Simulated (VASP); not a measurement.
# SrIr2: structure and properties in VASP, part 4 of 6

What structure and properties does rev-vdW-DF2 give SrIr2, and how near are they to the measured ones? The start is a cell from a database of measured crystal structures.

VASP 6.6.1; rev-vdW-DF2; plane waves and PAW (Sr_sv, Ir).

So far. Step 4 (Bands along the symmetry lines (rev-vdW-DF2)): There is no gap at this level. Step 5 (Density of states (rev-vdW-DF2)): The finer mesh and the other smearing move the Fermi level by +0.01 eV from the 5×5×5 run, a small shift, which tests the Fermi level alone. Of the states within 0.3 eV of the Fermi level, the largest shares in the PAW spheres are Ir d 86 %. The rest lies in smaller channels or between the spheres.

The database entry behind the starting cell differs from later determinations by our own check (an axis about 1.2 % short against later determinations), so it need not match the best structure at ambient conditions.

## Step 6: Zone-centre phonons (rev-vdW-DF2)

Zone-centre modes test whether the atoms sit at a minimum within this cell. IBRION = 6 takes the force constants from differences of forces between displaced cells, so the forces must be tight.

File INCAR:

```
SYSTEM = SrIr2
PREC = Accurate
ENCUT = 400
EDIFF = 1E-08
NELM = 100
ISMEAR = 1
SIGMA = 0.2
LREAL = .FALSE.
ALGO = Normal
GGA = MK
AGGAC = 0
LUSE_VDW = .TRUE.
PARAM1 = 0.1234
PARAM2 = 0.711357
ZAB_VDW = -1.8867
LASPH = .TRUE.
NBANDS = 34
LORBIT = 11
LWAVE = .FALSE.
LCHARG = .FALSE.
KPAR = 4
IBRION = 6
NFREE = 2
POTIM = 0.015
ISIF = 2
NSW = 1
```

File POSCAR:

```
SrIr2
1.0
    0.0000000000      3.8534166013      3.8534166013
    3.8534166013      0.0000000000      3.8534166013
    3.8534166013      3.8534166013      0.0000000000
Sr Ir
2 4
Direct
    0.0000000000      0.0000000000      0.0000000000
    0.2500000000      0.2500000000      0.2500000000
    0.6250000000      0.6250000000      0.6250000000
    0.1250000000      0.6250000000      0.6250000000
    0.6250000000      0.6250000000      0.1250000000
    0.6250000000      0.1250000000      0.6250000000
```

File KPOINTS:

```
Automatic mesh
0
Gamma
7 7 7
0 0 0
```

PAW data sets: Sr_sv and Ir (PBE family, release 64).

Launch:

```console
$ mpirun -np 4 vasp_std
```

Log:

```text
[... set-up lines as in an earlier step ...]
 entering main loop
       N       E                     dE             d eps       ncg     rms          rms(c)
DAV:   1     0.484763663999E+03    0.48476E+03   -0.22089E+04  1360   0.131E+03
DAV:   2     0.129084970102E+02   -0.47186E+03   -0.45981E+03  1362   0.433E+02
DAV:   3    -0.290930040606E+02   -0.42002E+02   -0.40649E+02  2080   0.107E+02
DAV:   4    -0.318463515104E+02   -0.27533E+01   -0.27310E+01  2160   0.259E+01
DAV:   5    -0.318976637625E+02   -0.51312E-01   -0.51254E-01  1992   0.296E+00    0.580E+01
DAV:   6    -0.286413790043E+02    0.32563E+01   -0.26817E+01  2064   0.294E+01    0.131E+01
DAV:   7    -0.283402853250E+02    0.30109E+00   -0.22595E+00  2000   0.899E+00    0.111E+01
DAV:   8    -0.282719362951E+02    0.68349E-01   -0.25929E-01  1804   0.252E+00    0.258E+00
DAV:   9    -0.282643867584E+02    0.75495E-02   -0.52756E-02  2096   0.151E+00    0.891E-01
DAV:  10    -0.282639870137E+02    0.39974E-03   -0.44864E-03  1900   0.350E-01    0.125E-01
DAV:  11    -0.282640327221E+02   -0.45708E-04   -0.42526E-04  2132   0.122E-01    0.711E-02
DAV:  12    -0.282640312962E+02    0.14259E-05   -0.13233E-04  1970   0.596E-02    0.161E-02
DAV:  13    -0.282640307166E+02    0.57958E-06   -0.81929E-06  1960   0.188E-02    0.267E-03
DAV:  14    -0.282640307576E+02   -0.40986E-07   -0.67020E-07  2056   0.419E-03    0.299E-03
DAV:  15    -0.282640305925E+02    0.16503E-06   -0.83307E-08  1874   0.183E-03    0.135E-03
DAV:  16    -0.282640306033E+02   -0.10766E-07   -0.16681E-08   988   0.736E-04    0.366E-04
DAV:  17    -0.282640305992E+02    0.41446E-08   -0.64856E-09   792   0.454E-04
   1 F= -.28264031E+02 E0= -.28259907E+02  d E =-.123720E-01
 Found     2 degrees of freedom:
 Finite differences POTIM= 0.01500 DOF=   2
 bond charge predicted
       N       E                     dE             d eps       ncg     rms          rms(c)
DAV:   1    -0.282624321905E+02    0.15984E-02   -0.53568E-01  4388   0.306E+00    0.311E-01
DAV:   2    -0.282631760025E+02   -0.74381E-03   -0.11791E-02  5484   0.645E-01    0.187E-01
DAV:   3    -0.282632960000E+02   -0.12000E-03   -0.16238E-03  6956   0.254E-01    0.110E-01
DAV:   4    -0.282632321682E+02    0.63832E-04   -0.83823E-04  6630   0.214E-01    0.584E-02
DAV:   5    -0.282632143190E+02    0.17849E-04   -0.10558E-04  7572   0.749E-02    0.135E-02
DAV:   6    -0.282632144426E+02   -0.12361E-06   -0.29159E-06  5240   0.102E-02    0.286E-03
DAV:   7    -0.282632144637E+02   -0.21068E-07   -0.25135E-07  7618   0.245E-03    0.155E-03
DAV:   8    -0.282632144649E+02   -0.11705E-08   -0.16792E-08  3144   0.875E-04
   2 F= -.28263214E+02 E0= -.28259091E+02  d E =-.123702E-01
[...]
3 F= -.28263214E+02 E0= -.28259091E+02  d E =-.123702E-01
[...]
4 F= -.28263425E+02 E0= -.28259295E+02  d E =-.123890E-01
 Finite differences progress:
  Degree of freedom:   2/  2
  Displacement:        1/  2
  Total:               3/  4
 bond charge predicted
       N       E                     dE             d eps       ncg     rms          rms(c)
DAV:   1    -0.282615021376E+02    0.19225E-02   -0.22862E+00  6800   0.558E+00    0.341E-01
DAV:   2    -0.282637882687E+02   -0.22861E-02   -0.28482E-02  8108   0.100E+00    0.199E-01
DAV:   3    -0.282636798345E+02    0.10843E-03   -0.27527E-03  9766   0.310E-01    0.152E-01
DAV:   4    -0.282634803202E+02    0.19951E-03   -0.16094E-03  9774   0.277E-01    0.804E-02
DAV:   5    -0.282634319164E+02    0.48404E-04   -0.30459E-04  9592   0.114E-01    0.148E-02
DAV:   6    -0.282634246908E+02    0.72256E-05   -0.22877E-05  7518   0.232E-02    0.692E-03
DAV:   7    -0.282634246017E+02    0.89085E-07   -0.40259E-06  9142   0.965E-03    0.289E-03
DAV:   8    -0.282634246583E+02   -0.56572E-07   -0.90889E-07  9704   0.689E-03    0.237E-03
DAV:   9    -0.282634246074E+02    0.50904E-07   -0.33606E-07  9014   0.423E-03    0.796E-04
DAV:  10    -0.282634246075E+02   -0.15007E-09   -0.15206E-08  4064   0.818E-04
   5 F= -.28263425E+02 E0= -.28259295E+02  d E =-.123890E-01
 Finite differences progress:
  Degree of freedom:   2/  2
  Displacement:        2/  2
  Total:               4/  4
```

Run time: 6.2 min. Hardware: 4 MPI ranks of Intel Xeon 6975P-C (Granite Rapids), shared host; peak memory 2.6 GiB.

Parts of OUTCAR (step 6):

```text
   k-points           NKPTS =     20   k-points in BZ     NKDIM =     20   number of bands    NBANDS=     34

   NELECT =      56.0000    total number of electrons

 E-fermi :   5.8959

 k-point     1 :       0.0000    0.0000    0.0000
  band No.  band energies     occupation
    ...
     22       5.6512      2.07092
     23       5.6512      2.07092
     24       5.6516      2.07091
     25       5.7286      1.99763
     26       5.7286      1.99759
     27       6.8136     -0.00000
     28       6.8139     -0.00000
     29       7.2424     -0.00000
     30       7.3295     -0.00000
     31       7.3296     -0.00000
    ...

Total vdW correction in eV:      7.7891020

  Total       -0.0340795     -0.0383803     -0.0383803      0.0014392     -0.0008683      0.0014392
  in kB       -0.4771297     -0.5373421     -0.5373421      0.0201490     -0.0121563      0.0201490
  external PRESSURE =      -0.5172713 kB  Pullay stress =       0.0000000 kB

 POSITION                                       TOTAL-FORCE (eV/Angst)
 -----------------------------------------------------------------------------------
      0.00000      0.00000      0.00000        -0.020195      0.011717      0.011717
      1.92671      1.92671      1.92671        -0.021211      0.011763      0.011763
      4.80177      4.81677      4.81677         0.080834      0.010627      0.010627
      4.81677      2.89006      2.89006         0.018049     -0.036763     -0.036763
      2.89006      2.89006      4.81677        -0.028739     -0.034123      0.036779
      2.89006      4.81677      2.89006        -0.028739      0.036779     -0.034123
 -----------------------------------------------------------------------------------
    total drift:                               -0.000001     -0.000024     -0.000024

  FREE ENERGIE OF THE ION-ELECTRON SYSTEM (eV)
  ---------------------------------------------------
  free  energy   TOTEN  =       -28.2634246075 eV

  energy  without entropy=      -28.2510355752  energy(sigma->0) =      -28.25929493

Total vdW correction in eV:      7.7891015

 Eigenvectors and eigenvalues of the dynamical matrix
 ----------------------------------------------------

   1 f  =    5.771009 THz    36.260318 2PiTHz  192.500135 cm-1    23.866964 meV
             X         Y         Z           dx          dy          dz
      0.000000  0.000000  0.000000    -0.000000   -0.000000   -0.000000
      1.926708  1.926708  1.926708    -0.000000   -0.000000    0.000000
      4.816771  4.816771  4.816771     0.288675    0.288675    0.288675
      4.816771  2.890062  2.890062     0.288675   -0.288675   -0.288675
      2.890062  2.890062  4.816771    -0.288675   -0.288675    0.288675
      2.890062  4.816771  2.890062    -0.288675    0.288675   -0.288675

   2 f  =    5.003840 THz    31.440051 2PiTHz  166.910123 cm-1    20.694208 meV
             X         Y         Z           dx          dy          dz
      0.000000  0.000000  0.000000     0.143944    0.012406   -0.692189
      1.926708  1.926708  1.926708    -0.143944   -0.012406    0.692189
      4.816771  4.816771  4.816771     0.000000    0.000000   -0.000000
      4.816771  2.890062  2.890062     0.000000    0.000000   -0.000000
      2.890062  2.890062  4.816771     0.000000    0.000000    0.000000
      2.890062  4.816771  2.890062     0.000000    0.000000    0.000000

   3 f  =    5.003840 THz    31.440051 2PiTHz  166.910123 cm-1    20.694208 meV
             X         Y         Z           dx          dy          dz
      0.000000  0.000000  0.000000     0.650309   -0.244903    0.130846
      1.926708  1.926708  1.926708    -0.650309    0.244903   -0.130846
      4.816771  4.816771  4.816771     0.000000    0.000000   -0.000000
      4.816771  2.890062  2.890062     0.000000    0.000000   -0.000000
      2.890062  2.890062  4.816771     0.000000    0.000000    0.000000
      2.890062  4.816771  2.890062     0.000000    0.000000   -0.000000

[...]
4.816771  2.890062  2.890062     0.205341    0.243587   -0.040374
      2.890062  2.890062  4.816771     0.020261    0.073295    0.144706
      2.890062  4.816771  2.890062     0.229661    0.219267   -0.001265

   8 f  =    2.786345 THz    17.507124 2PiTHz   92.942477 cm-1    11.523393 meV
             X         Y         Z           dx          dy          dz
      0.000000  0.000000  0.000000     0.000000   -0.000000    0.000000
      1.926708  1.926708  1.926708     0.000000    0.000000   -0.000000
      4.816771  4.816771  4.816771    -0.348058    0.356380   -0.008322
      4.816771  2.890062  2.890062     0.348058    0.350620   -0.002562
      2.890062  2.890062  4.816771     0.358942   -0.350620    0.008322
      2.890062  4.816771  2.890062    -0.358942   -0.356380    0.002562

   9 f  =    2.786345 THz    17.507124 2PiTHz   92.942477 cm-1    11.523393 meV
             X         Y         Z           dx          dy          dz
      0.000000  0.000000  0.000000     0.000000   -0.000000    0.000000
      1.926708  1.926708  1.926708     0.000000   -0.000000    0.000000
      4.816771  4.816771  4.816771     0.231624   -0.269644    0.038020
      4.816771  2.890062  2.890062    -0.231624    0.266925   -0.498549
      2.890062  2.890062  4.816771     0.228905   -0.266925   -0.038020
      2.890062  4.816771  2.890062    -0.228905    0.269644    0.498549

  10 f  =    2.786345 THz    17.507124 2PiTHz   92.942477 cm-1    11.523393 meV
             X         Y         Z           dx          dy          dz
      0.000000  0.000000  0.000000    -0.000000    0.000000   -0.000000
      1.926708  1.926708  1.926708    -0.000000    0.000000   -0.000000
      4.816771  4.816771  4.816771     0.274238    0.224245   -0.498483
      4.816771  2.890062  2.890062    -0.274238   -0.236255   -0.037982
      2.890062  2.890062  4.816771     0.262227    0.236255    0.498483
      2.890062  4.816771  2.890062    -0.262227   -0.224245    0.037982

  11 f  =    1.795176 THz    11.279425 2PiTHz   59.880634 cm-1     7.424249 meV
             X         Y         Z           dx          dy          dz
      0.000000  0.000000  0.000000    -0.000000    0.000000   -0.000000
      1.926708  1.926708  1.926708    -0.000000    0.000000   -0.000000
      4.816771  4.816771  4.816771     0.202850    0.205395   -0.408246
      4.816771  2.890062  2.890062     0.202850   -0.205395    0.408246
      2.890062  2.890062  4.816771    -0.202850   -0.205395   -0.408246
      2.890062  4.816771  2.890062    -0.202850    0.205395    0.408246

  12 f  =    1.795176 THz    11.279425 2PiTHz   59.880634 cm-1     7.424249 meV
             X         Y         Z           dx          dy          dz
      0.000000  0.000000  0.000000     0.000000    0.000000   -0.000000
      1.926708  1.926708  1.926708     0.000000    0.000000    0.000000
      4.816771  4.816771  4.816771     0.354286   -0.352816   -0.001470
      4.816771  2.890062  2.890062     0.354286    0.352816    0.001470
      2.890062  2.890062  4.816771    -0.354286    0.352816   -0.001470
      2.890062  4.816771  2.890062    -0.354286   -0.352816    0.001470

  13 f  =    0.744343 THz     4.676845 2PiTHz   24.828608 cm-1     3.078354 meV
             X         Y         Z           dx          dy          dz
      0.000000  0.000000  0.000000    -0.003126   -0.045768   -0.207861
      1.926708  1.926708  1.926708    -0.003126   -0.045768   -0.207861
      4.816771  4.816771  4.816771     0.397983    0.346007    0.148431
      4.816771  2.890062  2.890062    -0.395820    0.336222    0.138646
      2.890062  2.890062  4.816771    -0.252575   -0.304552   -0.004598
      2.890062  4.816771  2.890062     0.254739   -0.314337    0.005187
    [... 42 further lines ...]
      4.816771  2.890062  2.890062    -0.008968    0.002487   -0.450977
      2.890062  2.890062  4.816771    -0.008974    0.000323   -0.450970
      2.890062  4.816771  2.890062    -0.006765    0.000285   -0.450932

 ELASTIC MODULI CONTR FROM IONIC RELAXATION (kBar)
 Direction    XX          YY          ZZ          XY          YZ          ZX
 --------------------------------------------------------------------------------
 XX          -0.0000      0.0000      0.0000      0.0000     -0.0000     -0.0000
 YY           0.0000     -0.0000      0.0000      0.0000     -0.0000     -0.0000
 ZZ           0.0000      0.0000     -0.0000     -0.0000     -0.0000     -0.0000
 XY          -0.0000      0.0000     -0.0000     -0.1120     -0.0000      0.0000
 YZ          -0.0000     -0.0000      0.0000     -0.0000     -0.1120      0.0000
 ZX           0.0000     -0.0000     -0.0000      0.0000      0.0000     -0.1120
 --------------------------------------------------------------------------------

[... 7 parts as in an earlier step ...]

[... 9 further parts left out ...]
```

The last energy, forces, stress and levels in OUTCAR belong to the last displaced cell, not to the cell of POSCAR.

This step gave:

- bands: 34
- irreducible k-points: 20
- pressure of the cell: -0.05663 GPa
- largest force of the cell: 0 eV/Å

Modes at Γ, with each element's share of the kinetic energy:

```csv
mode,frequency (cm⁻¹),symmetry,Sr %,Ir %
1,-0.1,acoustic,19,81
2,-0.1,acoustic,19,81
3,-0.1,acoustic,19,81
4,24.8,T1u,9,91
5,24.8,T1u,9,91
6,24.8,T1u,9,91
7,59.9,Eu,0,100
8,59.9,Eu,0,100
9,92.9,T2u,0,100
10,92.9,T2u,0,100
11,92.9,T2u,0,100
12,153.8,T1u,72,28
13,153.8,T1u,72,28
14,153.8,T1u,72,28
15,166.9,T2g,100,0
16,166.9,T2g,100,0
17,166.9,T2g,100,0
18,192.5,A2u,0,100
```

Displacements in mode 6 (24.8 cm⁻¹), the largest set to 1:
```
Sr1 -0.01 -0.17 -0.77
Sr2 -0.01 -0.17 -0.77
Ir3  1.00  0.87  0.37
Ir4 -0.99  0.84  0.35
Ir5 -0.63 -0.77 -0.01
Ir6  0.64 -0.79  0.01
```

Displacements in mode 14 (153.8 cm⁻¹), the largest set to 1:
```
Sr1 -0.46  0.49  1.00
Sr2 -0.46  0.49  1.00
Ir3  0.30 -0.04 -0.22
Ir4 -0.09  0.08 -0.10
Ir5  0.04 -0.31 -0.23
Ir6  0.17 -0.18 -0.35
```

The three acoustic modes lie within 0.1 cm⁻¹ of zero, and all others are real. By the characters of their eigenvectors the optical modes sort into (cm⁻¹) Raman active: T2g 167; infrared active: T1u 25, T1u 154; silent: Eu 60, T2u 93, A2u 192. With a centre of inversion no mode is active in both.

## Step 7: Volume scan with rev-vdW-DF2

An equation of state needs energies on both sides of the minimum, all on one mesh and cutoff.

Edit INCAR of step 6 so:

```diff
@@ -3,3 +3,3 @@
 ENCUT = 400
-EDIFF = 1E-08
+EDIFF = 1E-06
 NELM = 100
@@ -21,6 +21,2 @@
 KPAR = 4
-IBRION = 6
-NFREE = 2
-POTIM = 0.015
 ISIF = 2
-NSW = 1
```

Edit POSCAR of step 6 so:

```diff
@@ -2,5 +2,5 @@
 1.0
-    0.0000000000      3.8534166013      3.8534166013
-    3.8534166013      0.0000000000      3.8534166013
-    3.8534166013      3.8534166013      0.0000000000
+    0.0000000000      3.7747533737      3.7747533737
+    3.7747533737      0.0000000000      3.7747533737
+    3.7747533737      3.7747533737      0.0000000000
 Sr Ir
```

File KPOINTS:

```
Automatic mesh
0
Gamma
5 5 5
0 0 0
```

Launch:

```console
$ mpirun -np 4 vasp_std
```

Log:

```text
[... set-up lines as in an earlier step ...]
 entering main loop
       N       E                     dE             d eps       ncg     rms          rms(c)
DAV:   1     0.500639793185E+03    0.50064E+03   -0.22311E+04   680   0.132E+03
DAV:   2     0.141154256305E+02   -0.48652E+03   -0.47344E+03   680   0.442E+02
DAV:   3    -0.291473505262E+02   -0.43263E+02   -0.41544E+02  1040   0.109E+02
DAV:   4    -0.317209808433E+02   -0.25736E+01   -0.25549E+01  1056   0.267E+01
DAV:   5    -0.317719078434E+02   -0.50927E-01   -0.50845E-01  1056   0.285E+00    0.646E+01
DAV:   6    -0.283926830168E+02    0.33792E+01   -0.26570E+01  1048   0.296E+01    0.157E+01
DAV:   7    -0.280981026144E+02    0.29458E+00   -0.23378E+00   990   0.923E+00    0.127E+01
DAV:   8    -0.280199488164E+02    0.78154E-01   -0.24185E-01   926   0.260E+00    0.248E+00
DAV:   9    -0.280142484374E+02    0.57004E-02   -0.38491E-02  1004   0.134E+00    0.981E-01
DAV:  10    -0.280138660983E+02    0.38234E-03   -0.52014E-03   944   0.388E-01    0.861E-02
DAV:  11    -0.280139098369E+02   -0.43739E-04   -0.22677E-04  1036   0.895E-02    0.585E-02
DAV:  12    -0.280139142905E+02   -0.44536E-05   -0.62153E-05   914   0.400E-02    0.125E-02
DAV:  13    -0.280139129725E+02    0.13180E-05   -0.41278E-06   712   0.127E-02    0.310E-03
DAV:  14    -0.280139129938E+02   -0.21290E-07   -0.61851E-07   394   0.470E-03
   1 F= -.28013913E+02 E0= -.28010363E+02  d E =-.106503E-01
```

The job ended after 61 s (4 MPI ranks; peak memory 1.9 GiB; 4 min of CPU time).

From OUTCAR (step 7):

```text
   ENCUT  =  400.0 eV  29.40 Ry    5.42 a.u.   8.71  8.71  8.71*2*pi/ulx,y,z

   NELECT =      56.0000    total number of electrons

 E-fermi :   6.5788

 k-point     1 :       0.0000    0.0000    0.0000
  band No.  band energies     occupation
    ...
     22       6.2827      2.05700
     23       6.2827      2.05700
     24       6.2827      2.05700
     25       6.3669      2.06052
     26       6.3669      2.06052
     27       7.3318     -0.00000
     28       7.3318     -0.00000
     29       8.0044     -0.00000
     30       8.0259     -0.00000
     31       8.0259     -0.00000
    ...

Total vdW correction in eV:      7.4891831

  Total        7.6434066      7.6434066      7.6434066      0.0000000     -0.0000000     -0.0000000
  in kB      113.8418134    113.8418134    113.8418134      0.0000000     -0.0000000     -0.0000000
  external PRESSURE =     113.8418134 kB  Pullay stress =       0.0000000 kB

 POSITION                                       TOTAL-FORCE (eV/Angst)
 -----------------------------------------------------------------------------------
      0.00000      0.00000      0.00000         0.000000      0.000000      0.000000
      1.88738      1.88738      1.88738        -0.000000     -0.000000     -0.000000
      4.71844      4.71844      4.71844        -0.000000     -0.000000      0.000000
      4.71844      2.83107      2.83107        -0.000000     -0.000000      0.000000
      2.83107      2.83107      4.71844        -0.000000     -0.000000      0.000000
      2.83107      4.71844      2.83107        -0.000000     -0.000000      0.000000
 -----------------------------------------------------------------------------------
    total drift:                                0.000000      0.000000      0.000000

  FREE ENERGIE OF THE ION-ELECTRON SYSTEM (eV)
  ---------------------------------------------------
  free  energy   TOTEN  =       -28.0139129938 eV

  energy  without entropy=      -28.0032626661  energy(sigma->0) =      -28.01036288

Total vdW correction in eV:      7.4891793

[... 5 parts as in an earlier step ...]

[... 11 further parts left out ...]
```

The scan keeps the cell's shape and the fractional positions fixed.

This step gave:

- SCF cycles: 14
- irreducible k-points: 10
- free energy (TOTEN): -28.01 eV
- energy at zero smearing: -28.01 eV
- Fermi energy: 6.579 eV
- pressure: 11.38 GPa

The pressure here is 11.38 GPa.

[end of part 4 of 6]

[Lines on the potential files, build, host, timing and source positions are cut from VASP's logs without a mark.]

[Logs are printed without paths, hosts, clocks, repeated set-up lines and the standing remarks that a program may print on its own settings, such as how far it seeks lower states.]

[Hosts, paths, dates, database ids (printed as entryN), source tags and the programs' standing remarks are cut or masked in the printed files.]

[A measured line is paired with the nearest computed mode of its activity, which favours agreement.]

[In band tables of VASP the shares of atoms and orbitals are scaled to a sum of 1 inside the atoms' spheres.]
